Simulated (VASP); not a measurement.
A convergence study with VASP on Sn (diamond): one setting is varied, all else stays as given below, so the limit is that of these other settings.

```yaml
crystal:
  lattice:
    - [0.00000, 3.24450, 3.24450]
    - [3.24450, 0.00000, 3.24450]
    - [3.24450, 3.24450, 0.00000]
  atoms:
    - { symbol: Sn, position: [0.00000, 0.00000, 0.00000] }
    - { symbol: Sn, position: [0.25000, 0.25000, 0.25000] }
```

Calculation: LDA (Ceperley-Alder, Perdew-Zunger), VASP's LDA PAW potentials (set 64) (plane waves; VASP 6.6.1). The tightest run used: 550 eV cut-off, 12×12×12 Monkhorst-Pack mesh, Gaussian smearing of 0.050 eV, potentials Sn_d.

Question: The settings run are 1×1×1 mesh; 2×2×2 mesh; 3×3×3 mesh; 4×4×4 mesh; 5×5×5 mesh; 6×6×6 mesh; 7×7×7 mesh; 8×8×8 mesh; 9×9×9 mesh; 10×10×10 mesh; 11×11×11 mesh; 12×12×12 mesh. From which on does the stress (every component) stay within 0.5 GPa of the tightest run?

Answer: From 4×4×4 mesh on: it is off by 0.07 there and by no more than 0.5 in any finer run, while 3×3×3 mesh is off by 2.14.
```json
[
 {"setting": "1×1×1 mesh", "E (eV/atom)": "3.3300", "pressure (GPa)": "58.21", "irreducible k-points": "1", "difference judged (GPa)": "58.55"},
 {"setting": "2×2×2 mesh", "E (eV/atom)": "-4.3671", "pressure (GPa)": "-0.31", "irreducible k-points": "2", "difference judged (GPa)": "0.02"},
 {"setting": "3×3×3 mesh", "E (eV/atom)": "-4.1695", "pressure (GPa)": "1.80", "irreducible k-points": "4", "difference judged (GPa)": "2.14"},
 {"setting": "4×4×4 mesh", "E (eV/atom)": "-4.4658", "pressure (GPa)": "-0.40", "irreducible k-points": "10", "difference judged (GPa)": "0.07"},
 {"setting": "5×5×5 mesh", "E (eV/atom)": "-4.4302", "pressure (GPa)": "-0.10", "irreducible k-points": "10", "difference judged (GPa)": "0.23"},
 {"setting": "6×6×6 mesh", "E (eV/atom)": "-4.4705", "pressure (GPa)": "-0.30", "irreducible k-points": "28", "difference judged (GPa)": "0.03"},
 {"setting": "7×7×7 mesh", "E (eV/atom)": "-4.4620", "pressure (GPa)": "-0.32", "irreducible k-points": "20", "difference judged (GPa)": "0.02"},
 {"setting": "8×8×8 mesh", "E (eV/atom)": "-4.4713", "pressure (GPa)": "-0.32", "irreducible k-points": "60", "difference judged (GPa)": "0.01"},
 {"setting": "9×9×9 mesh", "E (eV/atom)": "-4.4684", "pressure (GPa)": "-0.33", "irreducible k-points": "35", "difference judged (GPa)": "0.00"},
 {"setting": "10×10×10 mesh", "E (eV/atom)": "-4.4713", "pressure (GPa)": "-0.33", "irreducible k-points": "110", "difference judged (GPa)": "0.00"},
 {"setting": "11×11×11 mesh", "E (eV/atom)": "-4.4703", "pressure (GPa)": "-0.31", "irreducible k-points": "56", "difference judged (GPa)": "0.02"},
 {"setting": "12×12×12 mesh", "E (eV/atom)": "-4.4713", "pressure (GPa)": "-0.34", "irreducible k-points": "182", "difference judged (GPa)": "0.00"}
]
```

Left out are rungs that failed or repeat a setting and relaxations that didn't move; long series are thinned to 24 rows.

The compound is Sn in the diamond structure, grey tin, stable below 13 °C. The cell was not relaxed at this level.
